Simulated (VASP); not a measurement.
# MnSi: magnetic orders, part 2 of 4

Aim: compare collinear orders of MnSi. The start is a cell from a database of measured crystal structures.

VASP 6.6.1, plane waves and PAW; the level of theory is named at each step.

Still holding for the runs below: The magnetic state follows from one typed start and may not be the lowest.

So far, largest spin moment in the PAW sphere (μB): step 2 (magnetic order, 8 atoms, start order ferro) 1.01.

The database entry behind the starting cell differs from later determinations by our own check (0.1 to 0.3 % short, probably kX units), so it need not match the best structure at ambient conditions.

**3. Magnetic order, 16 atoms, start order antiferro q=(1/2,1/2,1/2)**

This step: PBE, spin-polarised, from moments of both signs; plane waves and PAW (Mn_pv, Si) (VASP 6.6.1).

System of this step: MnSi. The structure is cubic, space group P2_13 (No. 198). The conventional cell has a = 4.548 Å, b = 4.548 Å, c = 4.548 Å, α = 90.00°, β = 90.00°, γ = 90.00°. Nearest to Mn lie 7 Si at 2.30 to 2.53 Å. Nearest to Si lie 7 Mn at 2.30 to 2.53 Å. Farther neighbours are not listed.

INCAR reads:

```
SYSTEM = MnSi
PREC = Normal
ENCUT = 350
EDIFF = 1E-06
NELM = 150
ISMEAR = -1
SIGMA = 0.15
LREAL = .FALSE.
ALGO = Normal
GGA = PE
NBANDS = 96
ISPIN = 2
MAGMOM = 3.5 -3.5 3.5 -3.5 3.5 -3.5 3.5 -3.5 0 0 0 0 0 0 0 0
LASPH = .TRUE.
LMAXMIX = 4
LORBIT = 11
LWAVE = .FALSE.
LCHARG = .TRUE.
KPAR = 4
AMIX = 0.2
BMIX = 1E-04
AMIX_MAG = 0.8
BMIX_MAG = 1E-04
```

POSCAR reads:

```
MnSi
1.0
    9.0960000000      0.0000000000      0.0000000000
    4.5480000000      4.5480000000      0.0000000000
    4.5480000000      0.0000000000      4.5480000000
Mn Si
8 8
Direct
    0.9310000000      0.1380000000      0.1380000000
    0.4310000000      0.1380000000      0.1380000000
    0.4310000000      0.8620000000      0.6380000000
    0.9310000000      0.8620000000      0.6380000000
    0.7070000000      0.3620000000      0.8620000000
    0.2070000000      0.3620000000      0.8620000000
    0.9310000000      0.6380000000      0.3620000000
    0.4310000000      0.6380000000      0.3620000000
    0.5770000000      0.8460000000      0.8460000000
    0.0770000000      0.8460000000      0.8460000000
    0.0770000000      0.1540000000      0.3460000000
    0.5770000000      0.1540000000      0.3460000000
    0.7690000000      0.6540000000      0.1540000000
    0.2690000000      0.6540000000      0.1540000000
    0.5770000000      0.3460000000      0.6540000000
    0.0770000000      0.3460000000      0.6540000000
```

KPOINTS reads:

```
Automatic mesh
0
Gamma
4 8 8
0 0 0
```

PAW data sets: Mn_pv and Si (PBE family, release 64).

Run with:

```console
$ mpirun -np 4 vasp_std
```

The program printed:

```text
[banner, memory and clock lines left out]
running    4 mpi-ranks, on    1 nodes
 distrk:  each k-point on    1 cores,    4 groups
 distr:  one band on    1 cores,    1 groups

 POSCAR found type information on POSCAR MnSi
 POSCAR found :  2 types and      16 ions
 LDA part: xc-table for (Slater+PW92), standard interpolation
 POSCAR, INCAR and KPOINTS ok, starting setup
 FFT: planning ... GRIDC
 FFT: planning ... GRID_SOFT
 FFT: planning ... GRID
 WAVECAR not read
 entering main loop
       N       E                     dE             d eps       ncg     rms          rms(c)
DAV:   1     0.146810820458E+04    0.14681E+04   -0.55411E+04 19280   0.130E+03
DAV:   2     0.937499240078E+01   -0.14587E+04   -0.13704E+04 17664   0.430E+02
DAV:   3    -0.129233765735E+03   -0.13861E+03   -0.13099E+03 19128   0.146E+02
DAV:   4    -0.134386604711E+03   -0.51528E+01   -0.50750E+01 21168   0.273E+01
DAV:   5    -0.134484462922E+03   -0.97858E-01   -0.97643E-01 20680   0.410E+00    0.556E+01
DAV:   6    -0.122785552563E+03    0.11699E+02   -0.72780E+01 20984   0.455E+01    0.169E+01
DAV:   7    -0.122975705477E+03   -0.19015E+00   -0.58397E+00 20520   0.131E+01    0.143E+01
DAV:   8    -0.123746399965E+03   -0.77069E+00   -0.31122E+00 23328   0.117E+01    0.159E+01
DAV:   9    -0.122947361082E+03    0.79904E+00   -0.26229E+00 23112   0.904E+00    0.490E+00
DAV:  10    -0.122971358573E+03   -0.23997E-01   -0.63503E-01 19904   0.381E+00    0.165E+00
DAV:  11    -0.122982481683E+03   -0.11123E-01   -0.55266E-02 19496   0.109E+00    0.119E+00
DAV:  12    -0.122987384671E+03   -0.49030E-02   -0.26632E-02 22832   0.764E-01    0.711E-01
DAV:  13    -0.122990470536E+03   -0.30859E-02   -0.74493E-03 21960   0.401E-01    0.412E-01
DAV:  14    -0.122991851192E+03   -0.13807E-02   -0.25365E-03 23496   0.269E-01    0.186E-01
DAV:  15    -0.122992224861E+03   -0.37367E-03   -0.11374E-03 21680   0.142E-01    0.127E-01
DAV:  16    -0.122992466979E+03   -0.24212E-03   -0.86302E-04 24008   0.131E-01    0.844E-02
DAV:  17    -0.122992603504E+03   -0.13652E-03   -0.64598E-04 23632   0.112E-01    0.540E-02
DAV:  18    -0.122992667723E+03   -0.64219E-04   -0.26882E-04 24184   0.631E-02    0.425E-02
DAV:  19    -0.122992716377E+03   -0.48653E-04   -0.34245E-04 23360   0.826E-02    0.285E-02
DAV:  20    -0.122992735393E+03   -0.19016E-04   -0.66167E-05 22032   0.312E-02    0.244E-02
DAV:  21    -0.122992745633E+03   -0.10240E-04   -0.25389E-05 19584   0.198E-02    0.231E-02
DAV:  22    -0.122992763846E+03   -0.18213E-04   -0.12427E-04 22448   0.517E-02    0.209E-02
DAV:  23    -0.122992790994E+03   -0.27148E-04   -0.49570E-04 23336   0.105E-01    0.207E-02
DAV:  24    -0.122992817991E+03   -0.26998E-04   -0.39927E-04 24040   0.866E-02    0.192E-02
DAV:  25    -0.122992836132E+03   -0.18140E-04   -0.18985E-03 23792   0.194E-01    0.216E-02
DAV:  26    -0.122992860482E+03   -0.24350E-04   -0.22696E-03 27000   0.198E-01    0.229E-02
DAV:  27    -0.122992917358E+03   -0.56876E-04   -0.40017E-04 23312   0.703E-02    0.153E-02
DAV:  28    -0.122992933053E+03   -0.15695E-04   -0.97602E-05 20920   0.334E-02    0.109E-02
DAV:  29    -0.122992940688E+03   -0.76350E-05   -0.14589E-04 22584   0.429E-02    0.918E-03
DAV:  30    -0.122992922445E+03    0.18243E-04   -0.21621E-03 26176   0.193E-01    0.209E-02
[...]
DAV:  47    -0.122992992278E+03   -0.95449E-06   -0.27140E-05 20208   0.192E-02    0.475E-03
DAV:  48    -0.122992992458E+03   -0.18067E-06   -0.16356E-04 22384   0.499E-02    0.579E-03
DAV:  49    -0.122992988888E+03    0.35707E-05   -0.53058E-04 23704   0.886E-02    0.964E-03
DAV:  50    -0.122992999967E+03   -0.11079E-04   -0.37152E-05 18360   0.342E-02    0.427E-03
DAV:  51    -0.122992996527E+03    0.34391E-05   -0.40266E-04 21968   0.827E-02    0.765E-03
DAV:  52    -0.122993003791E+03   -0.72639E-05   -0.15028E-05 17464   0.158E-02    0.370E-03
DAV:  53    -0.122993001832E+03    0.19590E-05   -0.26458E-04 22256   0.657E-02    0.657E-03
DAV:  54    -0.122993007030E+03   -0.51975E-05   -0.16330E-05 18000   0.142E-02    0.343E-03
DAV:  55    -0.122993007725E+03   -0.69568E-06   -0.36866E-05 20368   0.235E-02    0.339E-03
DAV:  56    -0.122993002281E+03    0.54442E-05   -0.24361E-04 21808   0.652E-02    0.691E-03
DAV:  57    -0.122993004484E+03   -0.22029E-05   -0.21248E-05 20568   0.154E-02    0.420E-03
DAV:  58    -0.122993005060E+03   -0.57607E-06   -0.83450E-07  9480   0.378E-03
   1 F= -.12299301E+03 E0= -.12240493E+03  d E =-.117615E+01  mag=     0.0000
```

Run time: 8.3 min. Hardware: 4 MPI ranks of Intel Xeon 6975P-C (Granite Rapids), shared host; peak memory 2.6 GiB; 31 min of CPU time.

From OUTCAR (step 3):

```text
  LATTYP: Found a face centered cubic cell.
 ALAT       =     9.0960000000

 Found     46 irreducible k-points:

   k-points           NKPTS =     46   k-points in BZ     NKDIM =     46   number of bands    NBANDS=     96

   dimension x,y,z NGX =    42 NGY =   30 NGZ =   30
   dimension x,y,z NGXF=    84 NGYF=   60 NGZF=   60

   ENCUT  =  350.0 eV  25.72 Ry    5.07 a.u.  13.88  9.81  9.81*2*pi/ulx,y,z

   NELECT =     136.0000    total number of electrons

 E-fermi :  10.8481

 spin component 1
 k-point     1 :       0.0000    0.0000    0.0000
  band No.  band energies     occupation
    ...
     63      10.3970      0.95290
     64      10.5588      0.87314
     65      10.6012      0.83840
     66      10.6012      0.83840
     67      10.6287      0.81194
     68      11.0691      0.18644
     69      11.0691      0.18643
     70      11.0870      0.16902
     71      11.2646      0.05860
     72      11.2646      0.05860
    ...

 k-point     2 :       0.2500    0.0000    0.0000
  band No.  band energies     occupation
    ...
     63      10.3428      0.96671
     64      10.4610      0.92962
     65      10.4874      0.91718
     66      10.6194      0.82123
     67      10.6771      0.75768
     68      10.8686      0.46597
     69      10.9252      0.37427
     70      11.0653      0.19037
     71      11.1412      0.12411
     72      11.2805      0.05302
    ...

 k-point     3 :       0.2500    0.2500    0.2500
  band No.  band energies     occupation
    ...
     63      10.3670      0.96112
     64      10.3980      0.95262
     65      10.4556      0.93193
     66      10.6324      0.80820
     67      10.6406      0.79956
     68      10.8853      0.43827
     69      10.9299      0.36690
     70      11.0752      0.18036
     71      11.1774      0.10018
     72      11.2883      0.05047
    ...

 k-point     4 :       0.5000    0.0000    0.0000
  band No.  band energies     occupation
    ...
     65      10.5117      0.90400
     66      10.6000      0.83942
     67      10.6856      0.74712
     68      10.7017      0.72632
     69      10.8027      0.57509
     70      10.9663      0.31258
     71      11.0187      0.24287
     72      11.1831      0.09679
     73      11.4783      0.01476
     74      11.5473      0.00937
    ...

  Total       -7.0280227     -7.0280227     -7.0280227      0.0894396      0.0894396      0.0894396
  in kB      -59.8483764    -59.8483764    -59.8483764      0.7616392      0.7616392      0.7616392
  external PRESSURE =     -59.8483764 kB  Pullay stress =       0.0000000 kB

  energy-cutoff  :      350.00
  volume of cell :      188.14
      direct lattice vectors                 reciprocal lattice vectors
     9.096000000  0.000000000  0.000000000     0.109938434 -0.109938434 -0.109938434
     4.548000000  4.548000000  0.000000000     0.000000000  0.219876869  0.000000000
     4.548000000  0.000000000  4.548000000     0.000000000  0.000000000  0.219876869

 POSITION                                       TOTAL-FORCE (eV/Angst)
 -----------------------------------------------------------------------------------
      9.72362      0.62762      0.62762        -0.150743     -0.150743     -0.150743
      5.17562      0.62762      0.62762        -0.150743     -0.150743     -0.150743
     10.74238      3.92038      2.90162         0.170835      0.049557     -0.113532
     15.29038      3.92038      2.90162         0.170835      0.049557     -0.113532
     11.99762      1.64638      3.92038        -0.113532      0.170835      0.049557
      7.44962      1.64638      3.92038        -0.113532      0.170835      0.049557
     13.01638      2.90162      1.64638         0.049557     -0.113532      0.170835
      8.46838      2.90162      1.64638         0.049557     -0.113532      0.170835
     12.94361      3.84761      3.84761        -0.002467     -0.002467     -0.002467
      8.39561      3.84761      3.84761        -0.002467     -0.002467     -0.002467
      2.97439      0.70039      1.57361         0.064316      0.038222     -0.056188
      7.52239      0.70039      1.57361         0.064316      0.038222     -0.056188
     10.66961      2.97439      0.70039        -0.056188      0.064316      0.038222
      6.12161      2.97439      0.70039        -0.056188      0.064316      0.038222
      9.79639      1.57361      2.97439         0.038222     -0.056188      0.064316
      5.24839      1.57361      2.97439         0.038222     -0.056188      0.064316
 -----------------------------------------------------------------------------------
    total drift:                                0.002608      0.002090      0.002032

  FREE ENERGIE OF THE ION-ELECTRON SYSTEM (eV)
  ---------------------------------------------------
  free  energy   TOTEN  =      -122.9930050603 eV

  energy  without entropy=     -121.8168558139  energy(sigma->0) =     -122.40493044

 total charge
# of ion       s       p       d       tot
------------------------------------------
    1        0.326   6.368   5.276  11.971
    2        0.326   6.368   5.276  11.971
    3        0.327   6.370   5.270  11.967
    4        0.327   6.370   5.270  11.967
    5        0.327   6.370   5.270  11.967
    6        0.327   6.370   5.270  11.967
    7        0.327   6.370   5.270  11.967
    8        0.327   6.370   5.270  11.967
    9        0.742   0.891   0.000   1.633
   10        0.742   0.891   0.000   1.633
   11        0.742   0.892   0.000   1.633
   12        0.742   0.892   0.000   1.633
   13        0.742   0.892   0.000   1.633
   14        0.742   0.892   0.000   1.633
   15        0.742   0.892   0.000   1.633
   16        0.742   0.892   0.000   1.633
--------------------------------------------------
tot          8.548  58.088  42.175 108.810

 magnetization (x)
# of ion       s       p       d       tot
------------------------------------------
    1        0.002   0.005   0.164   0.170
    2       -0.002  -0.005  -0.164  -0.170
    3        0.005   0.010   0.673   0.688
    4       -0.005  -0.010  -0.673  -0.688
    5        0.005   0.010   0.673   0.688
    6       -0.005  -0.010  -0.673  -0.688
    7        0.005   0.010   0.673   0.688
    8       -0.005  -0.010  -0.673  -0.688
    9       -0.001   0.002   0.000   0.000
   10        0.001  -0.002   0.000  -0.000
   11        0.002   0.006   0.000   0.008
   12       -0.002  -0.006   0.000  -0.008
   13        0.002   0.006   0.000   0.008
   14       -0.002  -0.006   0.000  -0.008
   15        0.002   0.006   0.000   0.008
   16       -0.002  -0.006   0.000  -0.008
--------------------------------------------------
tot          0.000   0.000   0.000   0.000

[... 2 parts as in an earlier step ...]

[... 6 further parts left out ...]
```

This step gave:

- electronic cycles: 58
- electrons: 136
- free energy (TOTEN): -122.9930 eV
- energy at zero smearing: -122.4049 eV
- Fermi energy: 10.85 eV

Spin moment in the PAW sphere by atom:

```
atom  spin moment in the PAW sphere (μB)
 Mn1                               0.170
 Mn2                              -0.170
 Mn3                               0.688
 Mn4                              -0.688
 Mn5                               0.688
 Mn6                              -0.688
 Mn7                               0.688
 Mn8                              -0.688
 Si9                               0.000
Si10                               0.000
Si11                               0.008
Si12                              -0.008
Si13                               0.008
Si14                              -0.008
Si15                               0.008
Si16                              -0.008
```

Force by atom:

```
atom  x (eV/Å)  y (eV/Å)  z (eV/Å)   size
 Mn1    -0.151    -0.151    -0.151  0.261
 Mn2    -0.151    -0.151    -0.151  0.261
 Mn3     0.171     0.050    -0.114  0.211
 Mn4     0.171     0.050    -0.114  0.211
 Mn5    -0.114     0.171     0.050  0.211
 Mn6    -0.114     0.171     0.050  0.211
 Mn7     0.050    -0.114     0.171  0.211
 Mn8     0.050    -0.114     0.171  0.211
 Si9    -0.002    -0.002    -0.002  0.004
Si10    -0.002    -0.002    -0.002  0.004
Si11     0.064     0.038    -0.056  0.094
Si12     0.064     0.038    -0.056  0.094
Si13    -0.056     0.064     0.038  0.094
Si14    -0.056     0.064     0.038  0.094
Si15     0.038    -0.056     0.064  0.094
Si16     0.038    -0.056     0.064  0.094
```

Spin density in the ac plane at fractional y = 0.138, with atoms of Mn and Si within 0.2 Å of it.

Ten even steps from '_' (-0.23 e/Å³) to '@' (0.23 e/Å³), each cell a mean:
```
++++++============================++++++++++====++
++++==============================++++++++++++====
========================++++++======++++++++++++==
==========================++++++======++++++++++==
==========++++++============++++==========++++++==
==========++++++++============++============++++==
============++++++++==============================
==============++++++==============================
==================================================
======================================++++++====++
++======================================++++++++++
++++====++============================++++++++++++
++++++==++++======::::================++++**##++==
++++++==++++====--..__--==============++++##@@%%++
**++++======++====--____::==============++++%%@@@@
##++++==========++++==....--======++++========**%%
++++++++==========++==--::========++++++++====++##
```
Columns run along a (9.1 Å), rows up along c (6.4 Å). Atoms in or near the plane, at fractional coordinates: Mn at (0.93, 0.14), Mn at (0.43, 0.14), Si at (0.08, 0.35), Si at (0.58, 0.35).

Valence density in the ac plane at fractional y = 0.138, with atoms of Mn and Si within 0.2 Å of it. It is the smooth field of the valence electrons, not physical close to the nuclei.

Values in e/Å³, 9 rows by 16 columns, each cell a mean:
```
 1  0  0  0  0  0  0  0  1  0  0  0  0  0  0  0
 0  0  0  0  0  0  0  0  0  0  0  0  0  0  0  0
 0  0  0  0  0  0  0  0  0  0  0  0  0  0  0  0
 0  0  0  0  0  0  0  0  0  0  0  0  0  0  0  0
 0  0  0  0  0  0  0  0  0  0  0  0  0  0  0  0
 0  0  0  0  0  0  0  0  0  0  0  0  0  0  0  0
 0  0  0  0  1  2  4  1  0  0  0  0  1  2  4  1
 1  0  0  0  0  2 10 10  1  0  0  0  0  2 10 10
 4  0  0  0  0  0  2  6  4  0  0  0  0  0  2  6
```
Columns run along a (9.1 Å), rows up along c (6.4 Å). Atoms in or near the plane, at fractional coordinates: Mn at (0.93, 0.14), Mn at (0.43, 0.14), Si at (0.08, 0.35), Si at (0.58, 0.35).

The largest moment at the end is 0.69 μB, and the moments of the cell sum to 0.00 μB.

(Continued in part 3 of 4.)

[Lines on the potential files, build, host, timing and source positions are cut from VASP's logs without a mark.]

[Logs are printed without paths, hosts, clocks, repeated set-up lines and the standing remarks that a program may print on its own settings, such as how far it seeks lower states.]

[Hosts, paths, dates, database ids (printed as entryN), source tags and the programs' standing remarks are cut or masked in the printed files.]

[Runs that stopped without an error message from VASP are left out.]

[In band tables of VASP the shares of atoms and orbitals are scaled to a sum of 1 inside the atoms' spheres.]
